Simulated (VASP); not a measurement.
# MgO in VASP: single point with PBE

Aim: the single point of MgO with PBE.

Everything below comes from runs of VASP 6.6.1. Logs are shortened: lines on timing, memory, paths and dates and some standing lists are left out, and cuts for length are marked.

### 1 The cell of the first run

The cell holds a slab with vacuum, 32 atoms: a = 8.420 Å, b = 8.420 Å, c = 12.720 Å, α = 90.00°, β = 90.00°, γ = 90.00°.

### 2 Single point, PBE

Input file INCAR:

```
SYSTEM = MgO
  PREC = Accurate
  ENCUT = 520
  EDIFF = 1E-6
  ISMEAR = 0
  SIGMA = 0.025
  LREAL = Auto
  LASPH = .TRUE.
  NELM = 60
  ALGO = Normal
  ISIF = 2
  LWAVE = .FALSE.
  LCHARG = .FALSE.
  GGA = PE
  NBANDS = 86
```

Input file KPOINTS:

```
regular mesh
0
G
  1 1 1
  0 0 0
```

Input file POSCAR:

```
MgO
1.0
    8.4200000000      0.0000000000      0.0000000000
    0.0000000000      8.4200000000      0.0000000000
    0.0000000000      0.0000000000     12.7203800000
Mg O
16 16
Direct
    0.0000000000      0.0000000000      0.0000000000
    0.0000000000      0.2500000000      0.1654800000
    0.2500000000      0.0000000000      0.1654800000
    0.2500000000      0.2500000000      0.0000000000
    0.0000000000      0.5000000000      0.0000000000
    0.0000000000      0.7500000000      0.1654800000
    0.2500000000      0.5000000000      0.1654800000
    0.2500000000      0.7500000000      0.0000000000
    0.5000000000      0.0000000000      0.0000000000
    0.5000000000      0.2500000000      0.1654800000
    0.7500000000      0.0000000000      0.1654800000
    0.7500000000      0.2500000000      0.0000000000
    0.5000000000      0.5000000000      0.0000000000
    0.5000000000      0.7500000000      0.1654800000
    0.7500000000      0.5000000000      0.1654800000
    0.7500000000      0.7500000000      0.0000000000
    0.2500000000      0.0000000000      0.0000000000
    0.2500000000      0.2500000000      0.1654800000
    0.0000000000      0.0000000000      0.1654800000
    0.0000000000      0.2500000000      0.0000000000
    0.2500000000      0.5000000000      0.0000000000
    0.2500000000      0.7500000000      0.1654800000
    0.0000000000      0.5000000000      0.1654800000
    0.0000000000      0.7500000000      0.0000000000
    0.7500000000      0.0000000000      0.0000000000
    0.7500000000      0.2500000000      0.1654800000
    0.5000000000      0.0000000000      0.1654800000
    0.5000000000      0.2500000000      0.0000000000
    0.7500000000      0.5000000000      0.0000000000
    0.7500000000      0.7500000000      0.1654800000
    0.5000000000      0.5000000000      0.1654800000
    0.5000000000      0.7500000000      0.0000000000
```

Potentials or basis: VASP PAW PBE potentials, release 64 (Mg, O).

Command:

```sh
cat potpaw_PBE.64/Mg/POTCAR potpaw_PBE.64/O/POTCAR > POTCAR
mpirun -np 1 vasp_gam > vasp.out
```

OUTCAR:

```text
SYSTEM = MgO
   PREC = Accurate
   ENCUT = 520
   EDIFF = 1E-6
   ISMEAR = 0
   LREAL = Auto
   LASPH = .TRUE.
   NELM = 60
   ISIF = 2
   GGA = PE

 ion  position               nearest neighbor table
   1  0.000  0.000  0.000-  19 2.10  17 2.10  20 2.10  24 2.10  25 2.10   3 2.98   6 2.98  11 2.98
                             2 2.98   4 2.98  12 2.98  16 2.98   8 2.98
   2  0.000  0.250  0.165-  20 2.10  19 2.10  18 2.10  23 2.10  26 2.10   4 2.98   5 2.98  12 2.98
                             1 2.98  11 2.98   3 2.98  15 2.98   7 2.98
   3  0.250  0.000  0.165-  17 2.10  18 2.10  19 2.10  22 2.10  27 2.10   4 2.98   8 2.98   9 2.98
                             1 2.98   6 2.98  10 2.98  14 2.98   2 2.98
   4  0.250  0.250  0.000-  18 2.10  17 2.10  20 2.10  21 2.10  28 2.10   3 2.98   7 2.98  10 2.98
                             2 2.98   9 2.98   5 2.98  13 2.98   1 2.98
   5  0.000  0.500  0.000-  23 2.10  21 2.10  20 2.10  24 2.10  29 2.10   6 2.98   7 2.98  15 2.98
                             2 2.98  12 2.98   4 2.98  16 2.98   8 2.98
   6  0.000  0.750  0.165-  24 2.10  22 2.10  23 2.10  19 2.10  30 2.10   5 2.98   8 2.98  16 2.98
                             1 2.98  11 2.98  15 2.98   7 2.98   3 2.98
   7  0.250  0.500  0.165-  21 2.10  18 2.10  22 2.10  23 2.10  31 2.10   5 2.98   8 2.98  13 2.98
                             4 2.98  10 2.98   6 2.98  14 2.98   2 2.98
   8  0.250  0.750  0.000-  22 2.10  21 2.10  17 2.10  24 2.10  32 2.10   6 2.98   7 2.98  14 2.98
                             3 2.98   9 2.98  13 2.98   1 2.98   5 2.98
   9  0.500  0.000  0.000-  27 2.10  25 2.10  17 2.10  28 2.10  32 2.10  10 2.98  11 2.98  14 2.98
                             3 2.98  12 2.98   4 2.98  16 2.98   8 2.98
  10  0.500  0.250  0.165-  28 2.10  26 2.10  27 2.10  18 2.10  31 2.10   9 2.98  12 2.98  13 2.98
                             4 2.98   7 2.98   3 2.98  15 2.98  11 2.98
  11  0.750  0.000  0.165-  25 2.10  19 2.10  26 2.10  27 2.10  30 2.10   9 2.98  12 2.98  16 2.98
                             1 2.98   6 2.98  14 2.98   2 2.98  10 2.98
  12  0.750  0.250  0.000-  26 2.10  25 2.10  20 2.10  28 2.10  29 2.10  10 2.98  11 2.98  15 2.98
                             2 2.98   5 2.98  13 2.98   9 2.98   1 2.98
  13  0.500  0.500  0.000-  31 2.10  28 2.10  29 2.10  21 2.10  32 2.10  10 2.98  14 2.98  15 2.98
                             7 2.98   8 2.98   4 2.98  16 2.98  12 2.98
  14  0.500  0.750  0.165-  32 2.10  27 2.10  30 2.10  31 2.10  22 2.10   9 2.98  13 2.98  16 2.98
                             8 2.98   3 2.98  15 2.98   7 2.98  11 2.98
  15  0.750  0.500  0.165-  29 2.10  26 2.10  23 2.10  30 2.10  31 2.10  12 2.98  13 2.98  16 2.98
                             5 2.98   6 2.98  14 2.98  10 2.98   2 2.98
  16  0.750  0.750  0.000-  30 2.10  25 2.10  29 2.10  24 2.10  32 2.10  11 2.98  14 2.98  15 2.98
                             6 2.98  13 2.98   1 2.98   9 2.98   5 2.98
  17  0.250  0.000  0.000-   3 2.10   1 2.10   4 2.10   8 2.10   9 2.10
  18  0.250  0.250  0.165-   4 2.10   3 2.10   2 2.10   7 2.10  10 2.10
  19  0.000  0.000  0.165-   1 2.10   2 2.10   3 2.10   6 2.10  11 2.10
  20  0.000  0.250  0.000-   2 2.10   1 2.10   4 2.10   5 2.10  12 2.10
  21  0.250  0.500  0.000-   7 2.10   5 2.10   4 2.10   8 2.10  13 2.10
  22  0.250  0.750  0.165-   8 2.10   6 2.10   7 2.10   3 2.10  14 2.10
[... 8 lines left out ...]
  31  0.500  0.500  0.165-  13 2.10  10 2.10   7 2.10  14 2.10  15 2.10
  32  0.500  0.750  0.000-  14 2.10   9 2.10  13 2.10   8 2.10  16 2.10

  LATTYP: Found a simple tetragonal cell.
 ALAT       =     8.4200000000
 C/A-ratio  =     1.5107339667

  Lattice vectors:

 A1 = (   8.4200000000,   0.0000000000,   0.0000000000)
 A2 = (   0.0000000000,   8.4200000000,   0.0000000000)
 A3 = (   0.0000000000,   0.0000000000,  12.7203800000)

Analysis of symmetry for initial positions (statically):
=====================================================================
 Subroutine PRICEL returns following result:

  LATTYP: Found a simple tetragonal cell.
 ALAT       =     2.9769195488
 C/A-ratio  =     4.2730009298

  Lattice vectors:

 A1 = (   2.1050000000,  -2.1050000000,   0.0000000000)
 A2 = (   2.1050000000,   2.1050000000,   0.0000000000)
 A3 = (   0.0000000000,   0.0000000000,  12.7203800000)

   8 primitive cells build up your supercell.

 Routine SETGRP: Setting up the symmetry group for a
 simple tetragonal supercell.

 Subroutine GETGRP returns: Found 16 space group operations
 (whereof  8 operations were pure point group operations)
 out of a pool of 16 trial point group operations.

The static configuration has the point symmetry C_4v.
 The point group associated with its full space group is D_4h.

Analysis of symmetry for dynamics (positions and initial velocities):
=====================================================================
 Subroutine PRICEL returns following result:

  LATTYP: Found a simple tetragonal cell.
 ALAT       =     2.9769195488
 C/A-ratio  =     4.2730009298

  Lattice vectors:

 A1 = (   2.1050000000,  -2.1050000000,   0.0000000000)
 A2 = (   2.1050000000,   2.1050000000,   0.0000000000)
 A3 = (   0.0000000000,   0.0000000000,  12.7203800000)

   8 primitive cells build up your supercell.

 Routine SETGRP: Setting up the symmetry group for a
 simple tetragonal supercell.

 Subroutine GETGRP returns: Found 16 space group operations
 (whereof  8 operations were pure point group operations)
 out of a pool of 16 trial point group operations.

The dynamic configuration has the point symmetry C_4v.
 The point group associated with its full space group is D_4h.

 Subroutine INISYM returns: Found 16 space group operations
 (whereof  8 operations are pure point group operations),
 and found     8 'primitive' translations

----------------------------------------------------------------------------------------

                                     Primitive cell

  volume of cell :     112.7286

  direct lattice vectors                    reciprocal lattice vectors
     2.105000000 -2.105000000  0.000000000     0.237529691 -0.237529691  0.000000000
     2.105000000  2.105000000  0.000000000     0.237529691  0.237529691  0.000000000
     0.000000000  0.000000000 12.720380000     0.000000000  0.000000000  0.078614004

  length of vectors
     2.976919549  2.976919549 12.720380000     0.335917711  0.335917711  0.078614004

  position of ions in fractional coordinates (direct lattice)
     0.000000000  0.000000000  0.000000000
     0.500000000  0.500000000  0.165480000
     0.500000000  0.500000000  0.000000000
     0.000000000  0.000000000  0.165480000

  ion indices of the primitive-cell ions
   primitive index   ion index
                 1           1
                 2           2
                 3          17
                 4          19

----------------------------------------------------------------------------------------

 KPOINTS: regular mesh

Automatic generation of k-mesh.
 Grid dimensions read from file:
 generate k-points for:    1    1    1

 Generating k-lattice:

  Cartesian coordinates                     Fractional coordinates (reciprocal lattice)
     0.118764846  0.000000000  0.000000000     1.000000000  0.000000000  0.000000000
     0.000000000  0.118764846  0.000000000     0.000000000  1.000000000  0.000000000
     0.000000000  0.000000000  0.078614004     0.000000000  0.000000000  1.000000000

  Length of vectors
     0.118764846  0.118764846  0.078614004

  Shift w.r.t. Gamma in fractional coordinates (k-lattice)
     0.000000000  0.000000000  0.000000000

 Subroutine IBZKPT returns following result:
 ===========================================

 Found      1 irreducible k-points:

 Following reciprocal coordinates:
            Coordinates               Weight
  0.000000  0.000000  0.000000      1.000000
   k-points           NKPTS =      1   k-points in BZ     NKDIM =      1   number of bands    NBANDS=     86
   number of dos      NEDOS =    301   number of ions     NIONS =     32
   total plane-waves  NPLWV = 393216
   dimension x,y,z NGX =    64 NGY =   64 NGZ =   96
   dimension x,y,z NGXF=   128 NGYF=  128 NGZF=  192
   ions per type =              16  16
   NGX,Y,Z   is equivalent  to a cutoff of  12.64, 12.64, 12.55 a.u.
   NGXF,Y,Z  is equivalent  to a cutoff of  25.27, 25.27, 25.09 a.u.
 SYSTEM =  MgO
   PREC   = accura    normal or accurate (medium, high low for compatibility)
   ISTART =      0    job   : 0-new  1-cont  2-samecut
   ICHARG =      2    charge: 1-file 2-atom 10-const
   ISPIN  =      1    spin polarized calculation?
   LNONCOLLINEAR =      F non collinear calculations
   LSORBIT =      F    spin-orbit coupling
   LASPH  =      T    aspherical Exc in radial PAW
   ENCUT  =  520.0 eV  38.22 Ry    6.18 a.u.  15.66 15.66 23.65*2*pi/ulx,y,z
   NELM   =     60;   NELMIN=  2; NELMDL= -5     # of ELM steps
   EDIFF  = 0.1E-05   stopping-criterion for ELM
   LREAL  =      T    real-space projection
   EDIFFG = 0.1E-04   stopping-criterion for IOM
   NSW    =      0    number of steps for IOM
   IBRION =     -1    ionic relax: 0-MD 1-quasi-New 2-CG
   NFREE  =      0    steps in history (QN), initial steepest desc. (CG)
   ISIF   =      2    stress and relaxation
   ISYM   =      2    0-nonsym 1-usesym 2-fastsym
   POTIM  = 0.5000    time-step for ionic-motion
   TEBEG  =    0.0;   TEEND  =   0.0 temperature during run
   PSTRESS=    0.0 pullay stress
   NELECT =     128.0000    total number of electrons
   NUPDOWN=      -1.0000    fix difference up-down
   EMIN   =  10.00;   EMAX   =-10.00  energy-range for DOS
   EFERMI =   0.00;   METHOD = LEGACY
   ISMEAR =     0;   SIGMA  =   0.03  broadening in eV -4-tet -1-fermi 0-gaus
   EFERMI_NEDOS =   21; number of points for ismear=-14 and -15
   IALGO  =     38    algorithm
   IMIX   =      4    mixing-type and parameters
     AMIX     =   0.40;   BMIX     =  1.00
     AMIX_MAG =   1.60;   BMIX_MAG =  1.00
  volume/ion in A,a.u.               =      28.18       190.18
  Fermi-wavevector in a.u.,A,eV,Ry     =   0.853958  1.613747  9.921981  0.729245
  Thomas-Fermi vector in A             =   1.970481
   LORBIT       =      0    0 simple, 1 ext, 2 COOP (PROOUT), +10 PAW based schemes
   GGA     = PE    functional components
   LHFCALC =     F    Hartree Fock is set to
   AEXX    =    0.0000 exact exchange contribution
   IVDW    =     0    specifies the selected vdW correction
   LEPSILON=     F    determine dielectric tensor
   LRPA    =     F    only Hartree local field effects (RPA)
 non-spin polarized calculation
 Gauss-broadening in eV      SIGMA  =   0.03
  energy-cutoff  :      520.00
  volume of cell :      901.83
 maximum number of plane-waves:     12168
 NGX is ok and might be reduce to    64
   NGX = 31   NGY = 31   NGZ = 47

 number of electron     127.9999957 magnetization

 Free energy of the ion-electron system (eV)
  ---------------------------------------------------
  ext. energy  EPLUGINS =         0.00000000
  ---------------------------------------------------
  free energy    TOTEN  =      -182.52446024 eV

  energy without entropy =     -182.52446024  energy(sigma->0) =     -182.52446024

 E-fermi :  -2.0114     XC(G=0):  -4.8382

 val. band max:       -2.2032972547   @ k =   0.0000   0.0000   0.0000
 cond. band min:       0.8461350267   @ k =   0.0000   0.0000   0.0000
 fundamental gap:      3.0494322814
 Fermi energy:        -2.0114245375

 k-point     1 :       0.0000    0.0000    0.0000
  band No.  band energies     occupation
      1     -18.6638      2.00000
      2     -18.0337      2.00000
      3     -18.0337      2.00000
      4     -18.0337      2.00000
      5     -18.0337      2.00000
      6     -17.8308      2.00000
[... 68 lines left out ...]
     75       3.4512      0.00000
     76       4.3592      0.00000
 [bands above 76 left out]

------------------------ aborting loop because EDIFF is reached ----------------------------------------

  FORCE on cell =-STRESS in cart. coord.  units (eV):
  Direction    XX          YY          ZZ          XY          YZ          ZX
  --------------------------------------------------------------------------------------
  -------------------------------------------------------------------------------------
  Total      -22.6501823    -22.6501823      4.2266895      0.0000000      0.0000000      0.0000000
  in kB      -40.2400041    -40.2400041      7.5090788      0.0000000      0.0000000      0.0000000
  external PRESSURE =     -24.3236431 kB  Pullay stress =       0.0000000 kB

 VOLUME and BASIS-vectors are now :
 -----------------------------------------------------------------------------
  energy-cutoff  :      520.00
  volume of cell :      901.83
      direct lattice vectors                 reciprocal lattice vectors
     8.420000000  0.000000000  0.000000000     0.118764846  0.000000000  0.000000000
     0.000000000  8.420000000  0.000000000     0.000000000  0.118764846  0.000000000
     0.000000000  0.000000000 12.720380000     0.000000000  0.000000000  0.078614004

 POSITION                                       TOTAL-FORCE (eV/Angst)
 -----------------------------------------------------------------------------------
      0.00000      0.00000      0.00000         0.000000      0.000000      0.330392
      0.00000      2.10500      2.10497         0.000000      0.000000     -0.330392
      2.10500      0.00000      2.10497         0.000000     -0.000000     -0.330392
      2.10500      2.10500      0.00000         0.000000     -0.000000      0.330392
      0.00000      4.21000      0.00000        -0.000000      0.000000      0.330392
      0.00000      6.31500      2.10497         0.000000     -0.000000     -0.330392
[... 24 lines left out ...]
      4.21000      4.21000      2.10497        -0.000000      0.000000      0.597854
      4.21000      6.31500      0.00000        -0.000000      0.000000     -0.597854
 -----------------------------------------------------------------------------------
    total drift:                                0.000000     -0.000000     -0.000185

  FREE ENERGIE OF THE ION-ELECTRON SYSTEM (eV)
  ---------------------------------------------------
  free  energy   TOTEN  =      -182.5244602356 eV

  energy  without entropy=     -182.5244602356  energy(sigma->0) =     -182.52446024
```

It took 3.8 min on 1 thread of Intel Xeon Platinum 8259CL at 2.50GHz (Skylake/Cascade Lake), shared host; peak memory 0.71 GiB.

Results:

```
Free energy            : -182.5245 eV
Largest force          : 0.598 eV/Å
Band gap on the k mesh : 3.05 eV
```

Forces in eV/Å, atoms in the order of the input:
```
Mg   0.000  0.000  0.330
Mg   0.000  0.000 -0.330
Mg   0.000  0.000 -0.330
Mg   0.000  0.000  0.330
Mg   0.000  0.000  0.330
Mg   0.000  0.000 -0.330
Mg   0.000  0.000 -0.330
Mg   0.000  0.000  0.330
Mg   0.000  0.000  0.330
Mg   0.000  0.000 -0.330
Mg   0.000  0.000 -0.330
Mg   0.000  0.000  0.330
Mg   0.000  0.000  0.330
Mg   0.000  0.000 -0.330
Mg   0.000  0.000 -0.330
Mg   0.000  0.000  0.330
O    0.000  0.000 -0.598
O    0.000  0.000  0.598
O    0.000  0.000  0.598
O    0.000  0.000 -0.598
O    0.000  0.000 -0.598
O    0.000  0.000  0.598
O    0.000  0.000  0.598
O    0.000  0.000 -0.598
O    0.000  0.000 -0.598
O    0.000  0.000  0.598
O    0.000  0.000  0.598
O    0.000  0.000 -0.598
O    0.000  0.000 -0.598
O    0.000  0.000  0.598
O    0.000  0.000  0.598
O    0.000  0.000 -0.598
```

Caveat: the k points lie up to 0.75 Å⁻¹ apart.
